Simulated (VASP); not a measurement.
Consider the following.

```yaml
crystal:
  lattice:
    - [0.00000, 2.87652, 2.87652]
    - [2.87652, 0.00000, 2.87652]
    - [2.87652, 2.87652, 0.00000]
  atoms:
    - { symbol: Eu, position: [0.00000, 0.00000, 0.00000] }
    - { symbol: S, position: [0.50000, 0.50000, 0.50000] }
```

The numbers are results of PW91 GGA, VASP's PBE PAW potentials (set 64) (plane waves; VASP), not measurements. Run with 520 eV cut-off, 8×8×8 Γ-centred mesh, Gaussian smearing of 0.050 eV, potentials Eu_2 S.

The 4f electrons are frozen in the core of the lanthanide potential, so 4f levels, which can set the real gap, and their magnetism are missing.

Problem. Give the stress tensor in GPa (positive for a compressed cell).

Solution. 
```
4.15  0.00  0.00
0.00  4.15  0.00
0.00  0.00  4.15
```
The pressure is its mean diagonal, 4.15 GPa.

The compound is EuS in the rock salt structure. This cell is one point of a volume scan, at 0.94 of the reference volume.
